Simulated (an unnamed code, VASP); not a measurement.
## H107C58N29O10 in two plane-wave programs

Aim: how closely do two programs agree when they are given the same cell, functional and k mesh? The cell is taken from a series of runs on this material, whose earlier steps may have relaxed, scaled, displaced or heated it; both programs get it as it stands.

Calculated with the unnamed code; plane waves, with VASP 6.6.1 beside it; PBEsol.

## (1) Starting point

The cell holds 204 atoms: 58 C, 29 N, 107 H and 10 O. Cell: a = 14.656 Å, b = 14.656 Å, c = 14.656 Å, α = 90.0°, β = 90.0°, γ = 90.0°.

## (2) VASP: single point, PBEsol

With cell and atoms fixed, the geometry can't cause a difference; cores, projectors, grids and the points listed under the comparison can.

Lines of VASP's logs that name or quote its potential files are left out.

Contents of INCAR:

```
SYSTEM = H107C58N29O10
PREC = Accurate
ENCUT = 600
EDIFF = 1E-06
NELM = 120
ISMEAR = 0
SIGMA = 0.01
LREAL = Auto
ALGO = Normal
GGA = PS
NBANDS = 414
LORBIT = 11
LWAVE = .FALSE.
LCHARG = .FALSE.
ISIF = 2
LASPH = .TRUE.
GGA_COMPAT = .FALSE.
EFERMI = MIDGAP
```

Contents of POSCAR:

```
H107C58N29O10
1.0
   14.6560300000      0.0000000000      0.0000000000
    0.0000000000     14.6560300000      0.0000000000
    0.0000000000      0.0000000000     14.6560300000
C N H O
58 29 107 10
Direct
    0.5340100000      0.8892900000      0.8565700000
    0.5754300000      0.9767200000      0.8355600000
    0.7523800000      0.4925600000      0.6601800000
    0.7451600000      0.5182300000      0.5636100000
    0.6397800000      0.5207600000      0.0678100000
    0.6937000000      0.5094500000      0.9837700000
    0.0962700000      0.8357800000      0.6871500000
    0.9984300000      0.8510200000      0.6969100000
    0.0869600000      0.3478800000      0.4837800000
    0.0774000000      0.4262300000      0.5464500000
    0.1760200000      0.4109200000      0.0358200000
    0.2263100000      0.4377300000      0.9523800000
    0.2161000000      0.6522900000      0.1796600000
    0.2912600000      0.5883200000      0.1836000000
    0.6811600000      0.1265700000      0.6159500000
    0.6070700000      0.1948000000      0.6270900000
    0.6576000000      0.9277500000      0.3079100000
    0.6375800000      0.8295100000      0.3151700000
    0.8175700000      0.6967500000      0.8605900000
    0.7597500000      0.7156800000      0.9391700000
    0.9650500000      0.3682900000      0.7854200000
    0.9340900000      0.3269200000      0.6991400000
    0.7779100000      0.3698000000      0.3206400000
    0.7269000000      0.2989400000      0.3667100000
    0.8211100000      0.0807500000      0.8119300000
    0.8129100000      0.0514800000      0.9081900000
    0.9849600000      0.1166500000      0.1905800000
    0.9979000000      0.2011600000      0.2378600000
    0.3946600000      0.9864700000      0.5733100000
    0.4828600000      0.9519800000      0.5503200000
[... 168 atom lines left out ...]
    0.3427900000      0.2190300000      0.4160500000
    0.4250000000      0.3508800000      0.5316500000
    0.6515000000      0.5644600000      0.3346200000
    0.0984400000      0.4324200000      0.2558200000
    0.0213600000      0.7250200000      0.9997800000
    0.6881600000      0.9175600000      0.0632900000
```

Contents of KPOINTS:

```
Automatic mesh
0
Gamma
1 1 1
0 0 0
```

The projector-augmented-wave data sets are C, N, H and O (PBE family, release 64).

Run with:

```
export OMP_NUM_THREADS=3
mpirun -np 1 vasp_gam
```

Numbers of over 12 decimals in the logs are rounded to 6 here.

Log:

```text
[banner, memory and clock lines left out]
running    1 mpi-ranks, on    1 nodes
[...]
Offloading initialized ...    1 GPUs detected
[...]
|                                                                             |
|               ----> ADVICE to this user running VASP <----                  |
|                                                                             |
|     You enforced a specific xc type in the INCAR file but a different       |
|     [... a line on the potential file left out ...]
|     I HOPE YOU KNOW WHAT YOU ARE DOING!                                     |
|                                                                             |

 LDA part: xc-table for (Slater+PW92), standard interpolation
 POSCAR, INCAR and KPOINTS ok, starting setup
[...]
entering main loop
       N       E                     dE             d eps       ncg     rms          rms(c)
DAV:   1     0.431566170549E+04    0.43157E+04   -0.28051E+05   852   0.129E+03
DAV:   2    -0.707337674115E+03   -0.50230E+04   -0.47989E+04  1066   0.284E+02
DAV:   3    -0.133500614931E+04   -0.62767E+03   -0.62232E+03  1048   0.103E+02
DAV:   4    -0.135249831994E+04   -0.17492E+02   -0.17402E+02  1024   0.201E+01
[...]
DAV:  19    -0.122906602043E+04    0.68698E-05   -0.23015E-05  1024   0.950E-03    0.465E-03
DAV:  20    -0.122906601838E+04    0.20448E-05   -0.45110E-06   840   0.417E-03    0.274E-03
DAV:  21    -0.122906601740E+04    0.97959E-06   -0.10514E-06   672   0.265E-03
   1 F= -.12290660E+04 E0= -.12290660E+04  d E =0.000000E+00
```

OUTCAR, selected parts (step 2):

```text
  FREE ENERGIE OF THE ION-ELECTRON SYSTEM (eV)
  ---------------------------------------------------
  free  energy   TOTEN  =     -1229.0660174038 eV

  energy  without entropy=    -1229.0660174038  energy(sigma->0) =    -1229.06601740
```

The run ends at a pressure of 0.02 GPa, with forces up to 7.6 eV/Å.

(Continued in part 2 of 2.)

[Lines on the potential files, build, host, timing and source positions are cut from VASP's logs without a mark.]

[Logs are printed without paths, hosts, clocks, repeated set-up lines and the standing remarks that a program may print on its own settings, such as how far it seeks lower states.]

[Hosts, paths, dates, database ids (printed as entryN), source tags and the programs' standing remarks are cut or masked in the printed files.]

[VASP runs that did not converge can be left out without a line of their own.]
